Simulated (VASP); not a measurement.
Level of theory: PBE GGA, VASP's PBE PAW potentials (set 64) (plane waves; VASP 6.6.1).

Input for VASP

**INCAR**
```
# general
SYSTEM =CoAl
PREC   =Accurate
ENCUT  =400
LREAL  =.False.
LASPH  =.True.

# electronic loop
EDIFF  =1E-6
NELM   =100
ALGO   =Normal
LMAXMIX=4

# smearing
ISMEAR =1
SIGMA  =0.1

# functional
GGA    =PE

# ions
ISIF   =2

# output
LWAVE  =.False.
LCHARG =.False.
```

### KPOINTS
```
kpoints
0
G
 11 12 12
0 0 0
```

POSCAR:
```
CoAl
1.0
  2.9372940000   0.0000000000   0.0000000000
  0.0000000000   2.7937010000   0.0000000000
  0.0000000000   0.0000000000   2.8296490000
Al Co
1 1
direct
  0.5000000000   0.5000000000   0.5000000000
  0.0326610000   0.0000000000   0.0000000000
```

POTCAR, in this order: Al Co (PBE.64 set). Program: vasp_std.

Output of the run:

OSZICAR:
```
       N       E                     dE             d eps       ncg     rms          rms(c)
DAV:   1     0.310489167134E+02    0.31049E+02   -0.45517E+03  5960   0.103E+03
DAV:   2    -0.124988159891E+02   -0.43548E+02   -0.41163E+02  5922   0.177E+02
DAV:   3    -0.135765490033E+02   -0.10777E+01   -0.10679E+01  6974   0.361E+01
DAV:   4    -0.135961791623E+02   -0.19630E-01   -0.19622E-01  7128   0.449E+00
DAV:   5    -0.135968063849E+02   -0.62722E-03   -0.62720E-03  6938   0.790E-01    0.125E+01
DAV:   6    -0.163689215347E+02   -0.27721E+01   -0.72136E+01  6638   0.126E+02    0.176E+01
DAV:   7    -0.119603906588E+02    0.44085E+01   -0.32074E+01  6476   0.805E+01    0.179E+00
DAV:   8    -0.119549209297E+02    0.54697E-02   -0.22457E-01  6160   0.402E+00    0.116E+00
DAV:   9    -0.119414536065E+02    0.13467E-01   -0.45046E-02  7116   0.303E+00    0.301E-01
DAV:  10    -0.119410184478E+02    0.43516E-03   -0.12877E-03  7458   0.482E-01    0.133E-01
DAV:  11    -0.119410008199E+02    0.17628E-04   -0.45906E-05  6922   0.584E-02    0.334E-02
DAV:  12    -0.119409972833E+02    0.35367E-05   -0.13137E-05  6692   0.483E-02    0.927E-03
DAV:  13    -0.119409969871E+02    0.29618E-06   -0.50611E-07  3282   0.680E-03
   1 F= -.11940997E+02 E0= -.11940753E+02  d E =-.731103E-03
```

### OUTCAR
```
------------------------ aborting loop because EDIFF is reached ----------------------------------------
  FORCE on cell =-STRESS in cart. coord.  units (eV):
  Direction    XX          YY          ZZ          XY          YZ          ZX
  --------------------------------------------------------------------------------------
  Total       -0.5189094      0.5717523      0.1459401      0.0000000      0.0000000      0.0000000
  in kB      -35.8048801     39.4510506     10.0699066      0.0000000      0.0000000      0.0000000
  external PRESSURE =       4.5720257 kB  Pullay stress =       0.0000000 kB
  volume of cell :       23.22
      direct lattice vectors                 reciprocal lattice vectors
     2.937294000  0.000000000  0.000000000     0.340449407  0.000000000  0.000000000
     0.000000000  2.793701000  0.000000000     0.000000000  0.357948113  0.000000000
     0.000000000  0.000000000  2.829649000     0.000000000  0.000000000  0.353400722
 POSITION                                       TOTAL-FORCE (eV/Angst)
 -----------------------------------------------------------------------------------
      1.46865      1.39685      1.41482         0.701532      0.000000      0.000000
      0.09593      0.00000      0.00000        -0.701532      0.000000      0.000000
 -----------------------------------------------------------------------------------
    total drift:                               -0.000220      0.000000      0.000006
  FREE ENERGIE OF THE ION-ELECTRON SYSTEM (eV)
  ---------------------------------------------------
  free  energy   TOTEN  =       -11.9409969871 eV

  energy  without entropy=      -11.9402658842  energy(sigma->0) =      -11.94075329
```
(Selected blocks of OUTCAR.)

The compound is CoAl in the CsCl type structure. The cell was not relaxed at this level, atoms are displaced from their ideal sites. The run is not spin-polarised, so no magnetic state was tried.
